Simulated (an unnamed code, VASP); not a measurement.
# Hf2BPNF2 (Hf2NF2 MXene under honeycomb BP, AC) in two plane-wave programs, part 2 of 2

One calculation is typed for both programs; each brings its own data sets. How far apart do they land? The structure shown is the end of the unnamed-code relaxation below.

VASP 6.6.1 and the unnamed code.

So far: The starting structure; the unnamed code: relaxation, PBE with D4.

**3. VASP: single point, PBE with D4**

Level of this step: PBE with D4, zero-moment start; plane waves and PAW (F, Hf_pv, N, P, B) (VASP).

The same cell, functional, mesh and smearing now go to VASP, with its own data sets.

Lines of VASP's logs that name or quote its potential files are left out.

File INCAR:

```
SYSTEM = Hf2BPNF2
PREC = Accurate
ENCUT = 520
EDIFF = 1E-06
NELM = 200
ISMEAR = -1
SIGMA = 0.05
LREAL = .FALSE.
ALGO = Normal
GGA = PE
IVDW = 13
NBANDS = 34
ISPIN = 2
MAGMOM = -0 -0 -0 -0 0 0 -0
LASPH = .TRUE.
LMAXMIX = 4
LORBIT = 11
LWAVE = .FALSE.
LCHARG = .FALSE.
ISIF = 2
LDIPOL = .TRUE.
IDIPOL = 3
DIPOL = 0.5 0.5 0.5
LVHAR = .TRUE.
GGA_COMPAT = .FALSE.
NELMDL = -8
KPAR = 2
```

File POSCAR:

```
Hf2BPNF2
1.0
    3.2275358890      0.0000000000      0.0000000000
   -1.6137679445      2.7951280715      0.0000000000
    0.0000000000      0.0000000000     46.2340795577
F Hf N P B
2 2 1 1 1
Direct
    0.3333333333      0.6666666667      0.4125729083
    0.6666666667      0.3333333333      0.5203964012
    0.6666666667      0.3333333333      0.4418509129
    0.3333333333      0.6666666667      0.4918986616
    0.0000000000      0.0000000000      0.4668969170
    0.3333333333      0.6666666667      0.5859821904
    0.0000000000      0.0000000000      0.5860056578
```

File KPOINTS:

```
Automatic mesh
0
Gamma
12 12 1
0 0 0
```

The projector-augmented-wave data sets are F, Hf_pv, N, P and B (PBE family, release 64).

Launch:

```console
mpirun -np 2 vasp_std
```

Numbers of over 12 decimals in the logs are rounded to 6 here.

What it wrote:

```text
[banner, memory and clock lines left out]
running    2 mpi-ranks, on    1 nodes
 distrk:  each k-point on    1 cores,    2 groups
 distr:  one band on    1 cores,    1 groups

 POSCAR found type information on POSCAR F HfN P B
 POSCAR found :  5 types and       7 ions
 LDA part: xc-table for (Slater+PW92), standard interpolation
 POSCAR, INCAR and KPOINTS ok, starting setup
 FFT: planning ... GRIDC
 FFT: planning ... GRID_SOFT
 FFT: planning ... GRID
 WAVECAR not read
 entering main loop
       N       E                     dE             d eps       ncg     rms          rms(c)
DAV:   1     0.363328583975E+03    0.36333E+03   -0.21083E+04  3160   0.105E+03
DAV:   2    -0.142517750307E+02   -0.37758E+03   -0.36373E+03  3586   0.261E+02
DAV:   3    -0.606677998893E+02   -0.46416E+02   -0.45771E+02  3282   0.916E+01
DAV:   4    -0.619672056152E+02   -0.12994E+01   -0.12845E+01  3464   0.169E+01
DAV:   5    -0.620001987799E+02   -0.32993E-01   -0.32921E-01  3584   0.244E+00
DAV:   6    -0.620010779694E+02   -0.87919E-03   -0.87864E-03  3622   0.409E-01
DAV:   7    -0.620010984297E+02   -0.20460E-04   -0.20455E-04  3640   0.574E-02
DAV:   8    -0.620010991948E+02   -0.76509E-06   -0.76441E-06  3566   0.107E-02    0.669E+01
DAV:   9    -0.559686711115E+02    0.60324E+01   -0.22889E+01  3120   0.244E+01    0.467E+01
DAV:  10    -0.560742192861E+02   -0.10555E+00   -0.30257E+00  3228   0.136E+01    0.624E+00
DAV:  11    -0.574344796537E+02   -0.13603E+01   -0.22334E+00  3336   0.132E+01    0.620E+00
DAV:  12    -0.556858232734E+02    0.17487E+01   -0.11660E+01  3624   0.110E+01    0.203E+00
DAV:  13    -0.556594762464E+02    0.26347E-01   -0.28918E-01  3260   0.408E+00    0.110E+00
DAV:  14    -0.556545503221E+02    0.49259E-02   -0.54926E-02  3288   0.121E+00    0.674E-01
[...]
DAV:  26    -0.556514812823E+02   -0.41395E-04   -0.19382E-06  2804   0.445E-03    0.294E-03
DAV:  27    -0.556515095512E+02   -0.28269E-04   -0.67059E-07  2590   0.514E-03    0.132E-03
DAV:  28    -0.556515210310E+02   -0.11480E-04   -0.25265E-07  2296   0.258E-03    0.942E-04
DAV:  29    -0.556515360220E+02   -0.14991E-04   -0.30479E-07  2254   0.191E-03    0.811E-04
DAV:  30    -0.556515386877E+02   -0.26657E-05   -0.52112E-08  2288   0.925E-04    0.591E-04
DAV:  31    -0.556515416623E+02   -0.29746E-05   -0.47331E-08  2156   0.777E-04    0.452E-04
DAV:  32    -0.556515455814E+02   -0.39191E-05   -0.12065E-07  2170   0.680E-04    0.246E-04
DAV:  33    -0.556515465581E+02   -0.97669E-06   -0.16578E-08  2242   0.374E-04
   1 F= -.56823583E+02 E0= -.56815633E+02  d E =-.159003E-01  mag=    -0.0000
```

From OUTCAR (step 3):

```text
ion  position               nearest neighbor table
   1  0.333  0.667  0.413-   3 2.30   3 2.30   3 2.30
   2  0.667  0.333  0.520-   4 2.28   4 2.28   4 2.28
   3  0.667  0.333  0.442-   5 2.19   5 2.19   5 2.19   1 2.30   1 2.30   1 2.30   4 2.97   4 2.97
                             4 2.97
   4  0.333  0.667  0.492-   5 2.19   5 2.19   5 2.19   2 2.28   2 2.28   2 2.28   3 2.97   3 2.97
                             3 2.97
   5  0.000  0.000  0.467-   4 2.19   4 2.19   4 2.19   3 2.19   3 2.19   3 2.19
   6  0.333  0.667  0.586-   7 1.86   7 1.86   7 1.86
   7  0.000  0.000  0.586-   6 1.86   6 1.86   6 1.86

  LATTYP: Found a hexagonal cell.
 ALAT       =     3.2275358890
 C/A-ratio  =    14.3248847256

 Subroutine GETGRP returns: Found  6 space group operations
 (whereof  6 operations were pure point group operations)

The static configuration has the point symmetry C_3v.

 Found     19 irreducible k-points:

   k-points           NKPTS =     19   k-points in BZ     NKDIM =     19   number of bands    NBANDS=     34

   dimension x,y,z NGX =    24 NGY =   24 NGZ =  350
   dimension x,y,z NGXF=    48 NGYF=   48 NGZF=  700

   ENCUT  =  520.0 eV  38.22 Ry    6.18 a.u.   6.00  6.00 85.96*2*pi/ulx,y,z

   NELECT =      47.0000    total number of electrons

 k-points in reciprocal lattice and weights: Automatic mesh
   0.00000000  0.00000000  0.00000000       0.007
   0.08333333 -0.00000000  0.00000000       0.042
   0.16666667 -0.00000000  0.00000000       0.042
   0.25000000 -0.00000000  0.00000000       0.042
   0.33333333 -0.00000000  0.00000000       0.042
   0.41666667 -0.00000000  0.00000000       0.042
   0.50000000 -0.00000000  0.00000000       0.021
   0.08333333  0.08333333  0.00000000       0.042
   0.16666667  0.08333333  0.00000000       0.083
[...]
0.33333333  0.25000000  0.00000000       0.083
   0.33333333  0.33333333  0.00000000       0.014

 dipolmoment           0.000000      0.000000      0.041414 electrons x Angstroem

 average (electrostatic) potential at core
       1 -84.2017       2 -84.2090       3 -44.9901       4 -45.0047       5 -72.3256
       6 -90.8937       7 -34.9833

 E-fermi :  -1.4111

 spin component 1
 k-point     1 :       0.0000    0.0000    0.0000
  band No.  band energies     occupation
    ...
     20      -6.5247      1.00000
     21      -4.1600      1.00000
     22      -4.1600      1.00000
     23      -1.9252      0.99997
     24      -1.9252      0.99997
     25      -1.3492      0.22482
     26      -1.1354      0.00402
     27      -0.4284      0.00000
     28       0.9079      0.00000
     29       1.1790      0.00000
    ...

 k-point     2 :       0.0833   -0.0000    0.0000
  band No.  band energies     occupation
    ...
     20      -6.4168      1.00000
     21      -4.6981      1.00000
     22      -4.3617      1.00000
     23      -2.2757      1.00000
     24      -1.7647      0.99915
     25      -1.2232      0.02279
     26      -0.9892      0.00022
     27      -0.0726      0.00000
     28       0.4124      0.00000
     29       1.0228      0.00000
    ...

 k-point     3 :       0.1667   -0.0000    0.0000
  band No.  band energies     occupation
    ...
     19      -7.4118      1.00000
     20      -6.1074      1.00000
     21      -5.9574      1.00000
     22      -4.8278      1.00000
     23      -2.9216      1.00000
     24      -1.3028      0.10281
     25      -1.2012      0.01481
     26      -0.4072      0.00000
     27       0.1515      0.00000
     28       0.6934      0.00000
    ...

 k-point     4 :       0.2500   -0.0000    0.0000
  band No.  band energies     occupation
    ...
     19      -7.4504      1.00000
     20      -7.4397      1.00000
     21      -5.5884      1.00000
     22      -5.3382      1.00000
     23      -3.5684      1.00000
     24      -1.0309      0.00050
     25      -0.5962      0.00000
     26      -0.0577      0.00000
     27       0.5871      0.00000
     28       0.9686      0.00000
    ...

 k-point     5 :       0.3333   -0.0000    0.0000
  band No.  band energies     occupation
    ...
     19      -7.6415      1.00000
     20      -7.4149      1.00000
     21      -5.7596      1.00000
     22      -4.8794      1.00000
     23      -4.0913      1.00000
     24      -0.6061      0.00000
     25       0.2507      0.00000
     26       0.3024      0.00000
     27       0.5985      0.00000
     28       0.9563      0.00000
    ...

 k-point     6 :       0.4167   -0.0000    0.0000
  band No.  band energies     occupation
    ...
     19      -7.5164      1.00000
     20      -7.3706      1.00000
     21      -6.0298      1.00000
     22      -4.4380      1.00000
     23      -4.0650      1.00000
     24      -0.4427      0.00000
     25       0.0118      0.00000
     26       0.3544      0.00000
     27       0.5734      0.00000
     28       1.0483      0.00000
    ...

  DFT-D4 for vdW energy calculation

  Edisp (eV):   -1.17204

  Total      -1.05496    -1.05496    -0.94024     0.00000     0.00000     0.00000
  in kB      -4.05239    -4.05239    -3.61173     0.00000     0.00000     0.00000
  external pressure =       -3.91 kB  Pullay stress =        0.00 kB

  energy-cutoff  :      520.00
  volume of cell :      417.10
      direct lattice vectors                 reciprocal lattice vectors
     3.227535889  0.000000000  0.000000000     0.309833890  0.178882680  0.000000000
    -1.613767944  2.795128072  0.000000000     0.000000000  0.357765360  0.000000000
     0.000000000  0.000000000 46.234079558     0.000000000  0.000000000  0.021629067

 POSITION                                       TOTAL-FORCE (eV/Angst)
 -----------------------------------------------------------------------------------
     -0.00000      1.86342     19.07493         0.000000     -0.000000      0.144710
      1.61377      0.93171     24.06005        -0.000000     -0.000000     -0.147996
      1.61377      0.93171     20.42857         0.000000      0.000000      0.044194
     -0.00000      1.86342     22.74248        -0.000000      0.000000     -0.044703
      0.00000      0.00000     21.58655         0.000000     -0.000000     -0.000153
     -0.00000      1.86342     27.09235         0.000000     -0.000000      0.002762
      0.00000      0.00000     27.09343         0.000000     -0.000000      0.001186
 -----------------------------------------------------------------------------------
    total drift:                               -0.000000     -0.000000      0.000312

  FREE ENERGIE OF THE ION-ELECTRON SYSTEM (eV)
  ---------------------------------------------------
  free  energy   TOTEN  =       -56.8235833791 eV

  energy  without entropy=      -56.8076830675  energy(sigma->0) =      -56.81563322

 vacuum level on the upper side and lower side of the slab         2.644         1.813

 total charge
# of ion       s       p       d       tot
------------------------------------------
    1        1.736   4.347   0.000   6.083
    2        1.738   4.351   0.000   6.089
    3        0.259   6.446   1.848   8.553
    4        0.261   6.455   1.842   8.558
    5        1.234   2.526   0.000   3.761
    6        0.990   1.615   0.000   2.605
    7        0.694   1.236   0.000   1.930
--------------------------------------------------
tot          6.912  26.976   3.690  37.579

 magnetization (x)
# of ion       s       p       d       tot
------------------------------------------
    1        0.000   0.000   0.000   0.000
    2        0.000   0.000   0.000   0.000
    3       -0.000  -0.000  -0.000  -0.000
    4       -0.000  -0.000  -0.000  -0.000
    5       -0.000   0.000   0.000   0.000
    6        0.000   0.000   0.000   0.000
    7        0.000   0.000   0.000   0.000
--------------------------------------------------
tot         -0.000   0.000  -0.000  -0.000

[... 3 further parts left out ...]
```

**4. Differences**

Known differences besides the potentials themselves: the unnamed code cuts the interaction across the vacuum, VASP repeats the sheet with a dipole correction (LDIPOL); the data sets hold 79 valence electrons in the unnamed code (on its default PAW (the set named soft_2) files) and 47 in VASP; the cutoff is 420 eV in the unnamed code and 520 eV in VASP. Total energies have different zeros and are not compared.

Forces (eV/Å; atoms numbered as in POSCAR):

```
atom       unnamed x, y, z          VASP x, y, z
  F1   0.000, 0.000, 0.000   0.000, 0.000, 0.145
  F2   0.000, 0.000, 0.001  0.000, 0.000, -0.148
 Hf3   0.000, 0.000, 0.000   0.000, 0.000, 0.044
 Hf4   0.000, 0.000, 0.000  0.000, 0.000, -0.045
  N5  0.000, 0.000, -0.001   0.000, 0.000, 0.000
  P6   0.000, 0.000, 0.000   0.000, 0.000, 0.003
  B7   0.000, 0.000, 0.000   0.000, 0.000, 0.001
```

The forces differ by 47 meV/Å r.m.s., where the r.m.s. force is 0.000 eV/Å in the unnamed code and 0.047 eV/Å in VASP: the atoms lie near their places of rest in the unnamed code, so a percentage would say little (all taken over all components). Where the cell holds vacuum, a pressure given here is an average over it and none of the material.

**5. Further runs**

Further runs change the set-up of one program: the unnamed code's method, potentials or start, or VASP's data sets, cutoff or form of LDA. The table gives that difference for each run.

```
                                         run  r.m.s. force difference (meV/Å)
                                    as above                               47
VASP with the data sets F, Hf_sv, N, P and B                               34
```

**6. Results**

- r.m.s. force difference (single point, PBE with D4): 47 meV/Å

**Reading.** The r.m.s. force difference is 47 meV/Å (single point, PBE with D4), beyond the 12 meV/Å picked in this series as the mark of a large difference. The data sets hold unlike numbers of valence electrons (79 in the unnamed code and 47 in VASP), so part of the differences may come from the potentials. Single point, PBE with D4, VASP with the data sets F, Hf_sv, N, P and B: r.m.s. force difference goes from 47 to 34 meV/Å. How closely two codes agree says nothing of how well the functional describes the real material.

[Lines on the potential files, build, host, timing and source positions are cut from VASP's logs without a mark.]

[Logs are printed without paths, hosts, clocks, repeated set-up lines and the standing remarks that a program may print on its own settings, such as how far it seeks lower states.]

[Hosts, paths, dates, database ids (printed as entryN), source tags and the programs' standing remarks are cut or masked in the printed files.]

[VASP runs that did not converge can be left out without a line of their own.]
